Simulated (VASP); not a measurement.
# Ni5C2 in VASP: settings compared

The runs below take Ni5C2 through single point, with PBE+D4, PBE+TS.

Everything below comes from runs of VASP 6.6.1. Logs are shortened: lines on timing, memory, paths and dates and some standing lists are left out, and cuts for length are marked.

### 1 The structure

The cell holds a slab with vacuum, 7 atoms: a = 2.492 Å, b = 2.492 Å, c = 24.336 Å, α = 90.00°, β = 90.00°, γ = 120.00°.

The cell was built by a generator and needn't be a form met in nature.

### 2 Single point, PBE+D4, collinear spin, ferromagnetic start

File INCAR:

```
SYSTEM = Ni5C2
ALGO = Fast
EDIFF = 1E-7
ENCUT = 520
GGA = PE
ISIF = 2
ISMEAR = -1
ISPIN = 2
IVDW = 13
LASPH = .True.
LCHARG = .False.
LMAXMIX = 4
LORBIT = 11
LREAL = .False.
LWAVE = .False.
MAGMOM = 1 1 1 1 1 0 0
NBANDS = 42
NELM = 120
PREC = Accurate
SIGMA = 0.05
```

File KPOINTS:

```
k-points
0
Gamma
  12 12 1
  0 0 0
```

File POSCAR:

```
Ni5C2
1.0
    2.4920000000      0.0000000000      0.0000000000
   -1.2460000000      2.1581353062      0.0000000000
    0.0000000000      0.0000000000     24.3360000000
Ni C
5 2
Direct
    0.0000000000      0.0000000000      0.2670940171
    0.3333333333      0.6666666667      0.3506738988
    0.6666666667      0.3333333333      0.4342537804
    0.0000000000      0.0000000000      0.5178336621
    0.3333333333      0.6666666667      0.6014135437
    0.3333333333      0.6666666667      0.7329059829
    0.6666666667      0.3333333333      0.7329059829
```

Potentials or basis: VASP PAW PBE potentials, release 64 (Ni, C).

Run with:

```
$ cat potpaw_PBE.64/Ni/POTCAR potpaw_PBE.64/C/POTCAR > POTCAR
$ mpirun -np 1 vasp_std > vasp.out
```

OUTCAR:

```text
SYSTEM = Ni5C2
   EDIFF = 1E-7
   ENCUT = 520
   GGA = PE
   ISIF = 2
   ISMEAR = -1
   ISPIN = 2
   IVDW = 13
   LASPH = .True.
   LORBIT = 11
   LREAL = .False.
   NELM = 120
   PREC = Accurate

 ion  position               nearest neighbor table
   1  0.000  0.000  0.267-   2 2.49   2 2.49   2 2.49
   2  0.333  0.667  0.351-   3 2.49   3 2.49   3 2.49   1 2.49   1 2.49   1 2.49
   3  0.667  0.333  0.434-   2 2.49   2 2.49   2 2.49   4 2.49   4 2.49   4 2.49
   4  0.000  0.000  0.518-   5 2.49   5 2.49   5 2.49   3 2.49   3 2.49   3 2.49
   5  0.333  0.667  0.601-   4 2.49   4 2.49   4 2.49
   6  0.333  0.667  0.733-   7 1.44   7 1.44   7 1.44
   7  0.667  0.333  0.733-   6 1.44   6 1.44   6 1.44

  LATTYP: Found a hexagonal cell.
 ALAT       =     2.4920000000
 C/A-ratio  =     9.7656500803

  Lattice vectors:

 A1 = (   2.4920000000,   0.0000000000,   0.0000000000)
 A2 = (  -1.2460000000,   2.1581353062,   0.0000000000)
 A3 = (   0.0000000000,   0.0000000000,  24.3360000000)

Analysis of symmetry for initial positions (statically):
=====================================================================
 Subroutine PRICEL returns:
 Original cell was already a primitive cell.

 Routine SETGRP: Setting up the symmetry group for a
 hexagonal supercell.

 Subroutine GETGRP returns: Found  6 space group operations
 (whereof  6 operations were pure point group operations)
 out of a pool of 24 trial point group operations.

The static configuration has the point symmetry C_3v.

Analysis of symmetry for dynamics (positions and initial velocities):
=====================================================================
 Subroutine PRICEL returns:
 Original cell was already a primitive cell.

 Routine SETGRP: Setting up the symmetry group for a
 hexagonal supercell.

 Subroutine GETGRP returns: Found  6 space group operations
 (whereof  6 operations were pure point group operations)
 out of a pool of 24 trial point group operations.

The dynamic configuration has the point symmetry C_3v.

Analysis of structural, dynamic, and magnetic symmetry:
=====================================================================
 Subroutine PRICEL returns:
 Original cell was already a primitive cell.

 Routine SETGRP: Setting up the symmetry group for a
 hexagonal supercell.

 Subroutine GETGRP returns: Found  6 space group operations
 (whereof  6 operations were pure point group operations)
 out of a pool of 24 trial point group operations.

The overall configuration has the point symmetry C_3v.

 Subroutine INISYM returns: Found  6 space group operations
 (whereof  6 operations are pure point group operations),
 and found     1 'primitive' translations

----------------------------------------------------------------------------------------

                                     Primitive cell

  volume of cell :     130.8808

  direct lattice vectors                    reciprocal lattice vectors
     2.492000000  0.000000000  0.000000000     0.401284109  0.231681488  0.000000000
    -1.246000000  2.158135306  0.000000000     0.000000000  0.463362977  0.000000000
     0.000000000  0.000000000 24.336000000     0.000000000  0.000000000  0.041091387

  length of vectors
     2.492000000  2.492000000 24.336000000     0.463362977  0.463362977  0.041091387

  position of ions in fractional coordinates (direct lattice)
     0.000000000  0.000000000  0.267094017
     0.333333333  0.666666667  0.350673899
     0.666666667  0.333333333  0.434253780
     0.000000000  0.000000000  0.517833662
     0.333333333  0.666666667  0.601413544
     0.333333333  0.666666667  0.732905983
     0.666666667  0.333333333  0.732905983

  ion indices of the primitive-cell ions
   primitive index   ion index
                 1           1
                 2           2
                 3           3
                 4           4
                 5           5
                 6           6
                 7           7

[... 46 lines left out ...]
  0.333333  0.333333  0.000000      2.000000
   k-points           NKPTS =     19   k-points in BZ     NKDIM =     19   number of bands    NBANDS=     42
   number of dos      NEDOS =    301   number of ions     NIONS =      7
   total plane-waves  NPLWV =  76800
   dimension x,y,z NGX =    20 NGY =   20 NGZ =  192
   dimension x,y,z NGXF=    40 NGYF=   40 NGZF=  384
   ions per type =               5   2
   NGX,Y,Z   is equivalent  to a cutoff of  13.34, 13.34, 13.12 a.u.
   NGXF,Y,Z  is equivalent  to a cutoff of  26.68, 26.68, 26.23 a.u.
 SYSTEM =  Ni5C2
   PREC   = accura    normal or accurate (medium, high low for compatibility)
   ISTART =      0    job   : 0-new  1-cont  2-samecut
   ICHARG =      2    charge: 1-file 2-atom 10-const
   ISPIN  =      2    spin polarized calculation?
   LNONCOLLINEAR =      F non collinear calculations
   LSORBIT =      F    spin-orbit coupling
   LASPH  =      T    aspherical Exc in radial PAW
   ENCUT  =  520.0 eV  38.22 Ry    6.18 a.u.   4.63  4.63 45.25*2*pi/ulx,y,z
   NELM   =    120;   NELMIN=  2; NELMDL= -5     # of ELM steps
   EDIFF  = 0.1E-06   stopping-criterion for ELM
   LREAL  =      F    real-space projection
   EDIFFG = 0.1E-05   stopping-criterion for IOM
   NSW    =      0    number of steps for IOM
   IBRION =     -1    ionic relax: 0-MD 1-quasi-New 2-CG
   NFREE  =      0    steps in history (QN), initial steepest desc. (CG)
   ISIF   =      2    stress and relaxation
   ISYM   =      2    0-nonsym 1-usesym 2-fastsym
   POTIM  = 0.5000    time-step for ionic-motion
   TEBEG  =    0.0;   TEEND  =   0.0 temperature during run
   PSTRESS=    0.0 pullay stress
   NELECT =      58.0000    total number of electrons
   NUPDOWN=      -1.0000    fix difference up-down
   EMIN   =  10.00;   EMAX   =-10.00  energy-range for DOS
   EFERMI =   0.00;   METHOD = LEGACY
   ISMEAR =    -1;   SIGMA  =   0.05  broadening in eV -4-tet -1-fermi 0-gaus
   EFERMI_NEDOS =   21; number of points for ismear=-14 and -15
   IALGO  =     68    algorithm
   IMIX   =      4    mixing-type and parameters
     AMIX     =   0.40;   BMIX     =  1.00
     AMIX_MAG =   1.60;   BMIX_MAG =  1.00
  volume/ion in A,a.u.               =      18.70       126.18
  Fermi-wavevector in a.u.,A,eV,Ry     =   1.248127  2.358618 21.195450  1.557822
  Thomas-Fermi vector in A             =   2.382228
   LORBIT       =     11    0 simple, 1 ext, 2 COOP (PROOUT), +10 PAW based schemes
   GGA     = PE    functional components
   LHFCALC =     F    Hartree Fock is set to
   AEXX    =    0.0000 exact exchange contribution
   IVDW    =    13    specifies the selected vdW correction
   LEPSILON=     F    determine dielectric tensor
   LRPA    =     F    only Hartree local field effects (RPA)
 spin polarized calculation
 RMM-DIIS sequential band-by-band and
  energy-cutoff  :      520.00
  volume of cell :      130.88
 maximum number of plane-waves:      3561
 NGX is ok and might be reduce to    20
   NGX =  9   NGY =  9   NGZ = 91

 number of electron      58.0000008 magnetization       3.4244386

 Free energy of the ion-electron system (eV)
  ---------------------------------------------------
  ext. energy  EPLUGINS =         0.00000000
  ---------------------------------------------------
  free energy    TOTEN  =       -44.51359132 eV

  energy without entropy =      -44.43693210  energy(sigma->0) =      -44.47526171

 E-fermi :   2.4608     XC(G=0):  -7.6369

 val. band max:        2.4563769478   @ k =   0.1667   0.1667   0.0000
 cond. band min:       2.4734086253   @ k =   0.4167   0.1667   0.0000
 fundamental gap:      0.0170316776
 Fermi energy:         2.4607920657

 spin component 1

 k-point     1 :       0.0000    0.0000    0.0000
  band No.  band energies     occupation
      1     -16.8654      1.00000
      2      -6.2059      1.00000
      3      -5.3986      1.00000
      4      -5.0418      1.00000
      5      -3.8829      1.00000
      6      -2.7268      1.00000
[... 825 lines left out ...]
     40      10.4534      0.00000
     41      11.7386      0.00000
 Fermi energy:         2.4607920657

 spin component 2

 k-point     1 :       0.0000    0.0000    0.0000
  band No.  band energies     occupation
      1     -16.8619      1.00000
      2      -6.2386      1.00000
      3      -5.4155      1.00000
      4      -5.0489      1.00000
      5      -3.8729      1.00000
      6      -2.5549      1.00000
[... 825 lines left out ...]
     40      10.6460      0.00000
     41      11.9304      0.00000
 [bands above 41 left out]

------------------------ aborting loop because EDIFF is reached ----------------------------------------

  DFT-D4 for vdW energy calculation

  Edisp (eV):   -2.24809

  FORCE on cell =-STRESS in cart. coord.  units (eV):
  Direction    XX          YY          ZZ          XY          YZ          ZX
  --------------------------------------------------------------------------------------
  -------------------------------------------------------------------------------------
  Total      -4.70245    -4.70245    -2.29477     0.00000    -0.00000     0.00000
  in kB     -57.56499   -57.56499   -28.09137     0.00000    -0.00000     0.00000
  external pressure =      -47.74 kB  Pullay stress =        0.00 kB

 VOLUME and BASIS-vectors are now :
 -----------------------------------------------------------------------------
  energy-cutoff  :      520.00
  volume of cell :      130.88
      direct lattice vectors                 reciprocal lattice vectors
     2.492000000  0.000000000  0.000000000     0.401284109  0.231681488  0.000000000
    -1.246000000  2.158135306  0.000000000     0.000000000  0.463362977  0.000000000
     0.000000000  0.000000000 24.336000000     0.000000000  0.000000000  0.041091387

 POSITION                                       TOTAL-FORCE (eV/Angst)
 -----------------------------------------------------------------------------------
      0.00000      0.00000      6.50000         0.000000     -0.000000      0.258093
     -0.00000      1.43876      8.53400        -0.000000      0.000000     -0.014324
      1.24600      0.71938     10.56800        -0.000000     -0.000000      0.004743
      0.00000      0.00000     12.60200         0.000000     -0.000000      0.010452
     -0.00000      1.43876     14.63600         0.000000     -0.000000     -0.203267
     -0.00000      1.43876     17.83600        -0.000000      0.000000     -0.048568
      1.24600      0.71938     17.83600         0.000000      0.000000     -0.007129
 -----------------------------------------------------------------------------------
    total drift:                                0.000001     -0.000000      0.000562

  FREE ENERGIE OF THE ION-ELECTRON SYSTEM (eV)
  ---------------------------------------------------
  free  energy   TOTEN  =       -46.7616843020 eV

  energy  without entropy=      -46.6850250754  energy(sigma->0) =      -46.72335469

 total charge

# of ion       s       p       d       tot
------------------------------------------
    1        0.488   0.378   8.300   9.166
    2        0.492   0.491   8.309   9.292
    3        0.497   0.494   8.308   9.299
    4        0.491   0.491   8.309   9.291
    5        0.487   0.380   8.309   9.176
    6        0.856   1.755   0.000   2.610
    7        0.856   1.752   0.000   2.608
--------------------------------------------------
tot          4.167   5.741  41.534  51.442

 magnetization (x)

# of ion       s       p       d       tot
------------------------------------------
    1       -0.004  -0.024   0.727   0.700
    2       -0.007  -0.026   0.743   0.710
    3       -0.005  -0.026   0.710   0.679
    4       -0.007  -0.025   0.743   0.711
    5       -0.003  -0.023   0.718   0.691
    6       -0.000  -0.002   0.000  -0.002
    7        0.000   0.005   0.000   0.005
--------------------------------------------------
tot         -0.026  -0.120   3.641   3.495
```

It took 9.7 min on 1 thread of Intel Xeon Platinum 8488C (Sapphire Rapids), shared host; peak memory 0.4 GiB.

Results:

```yaml
Free_energy: -46.7617 eV
Largest_force: 0.258 eV/Å
Band_gap_on_the_k_mesh: none (metal or under the smearing width)
Net_moment: 3.42 μB per cell
Site_moments: Ni +0.70, +0.71, +0.68, +0.69; C -0.00, +0.01 μB
Valence_electrons_inside_the_program's_atomic_spheres: Ni 9.17, 9.29, 9.30, 9.18; C 2.61
Dispersion_energy_per_atom: -0.321 eV
```

Forces in eV/Å, atoms in the order of the input:
```
Ni   0.000  0.000  0.258
Ni   0.000  0.000 -0.014
Ni   0.000  0.000  0.005
Ni   0.000  0.000  0.010
Ni   0.000  0.000 -0.203
C    0.000  0.000 -0.049
C    0.000  0.000 -0.007
```

### 3 Single point, PBE+TS, collinear spin, ferromagnetic start

Edit INCAR of step 2 so:

```diff
@@ -8,3 +8,3 @@
 ISPIN = 2
-IVDW = 13
+IVDW = 2
 LASPH = .True.
```

KPOINTS is that of step 2.

POSCAR is that of step 2.

Potentials or basis: VASP PAW PBE potentials, release 64 (Ni, C).

Run with:

```
$ cat potpaw_PBE.64/Ni/POTCAR potpaw_PBE.64/C/POTCAR > POTCAR
$ mpirun -np 1 vasp_std > vasp.out
```

Wall time 9.9 min (1 thread of Intel Xeon Platinum 8488C (Sapphire Rapids), shared host); peak memory 0.41 GiB.

It converged, with:

- Free energy: -48.3111 eV
- Largest force: 0.456 eV/Å
- Band gap on the k mesh: none (metal or under the smearing width)
- Net moment: 3.42 μB per cell
- Site moments: Ni +0.70, +0.71, +0.68, +0.69; C -0.00, +0.01 μB
- Valence electrons inside the program's atomic spheres: Ni 9.17, 9.29, 9.30, 9.18; C 2.61
- Hirshfeld charges: Ni -0.01, +0.00, -0.00; C -0.00 e
- Dispersion energy per atom: -0.542 eV

Forces on the atoms (eV/Å):
```
Ni   0.000  0.000  0.456
Ni   0.000  0.000  0.104
Ni   0.000  0.000  0.014
Ni   0.000  0.000 -0.068
Ni   0.000  0.000 -0.456
C    0.000  0.000 -0.082
C    0.000  0.000  0.033
```

Levels at points of the mesh, in eV from the Fermi level:
Spin up:
```
           k point  band 28  band 29  band 30  band 31  band 32  band 33  band 34  band 35
(0.00, 0.00, 0.00)    -1.02    -1.02    -0.74    -0.74    -0.65    -0.65    -0.35     0.34
(0.50, 0.00, 0.00)    -0.43    -0.43     0.41     1.31     1.73     2.26     2.56     2.60
```
Spin down:
| k point | band 22 | band 23 | band 24 | band 25 | band 26 | band 27 | band 28 | band 29 | band 30 | band 31 |
| --- | --- | --- | --- | --- | --- | --- | --- | --- | --- | --- |
| (0.00, 0.00, 0.00) | -1.32 | -1.32 | -0.67 | -0.67 | -0.56 | -0.56 | -0.33 | -0.33 | -0.18 | -0.01 |
| (0.50, 0.00, 0.00) | -0.19 | 0.03 | 0.17 | 0.23 | 0.24 | 0.32 | 0.43 | 0.45 | 0.56 | 1.46 |

Caveat: atom-pairwise D2, TS and ULG terms overbind metals.
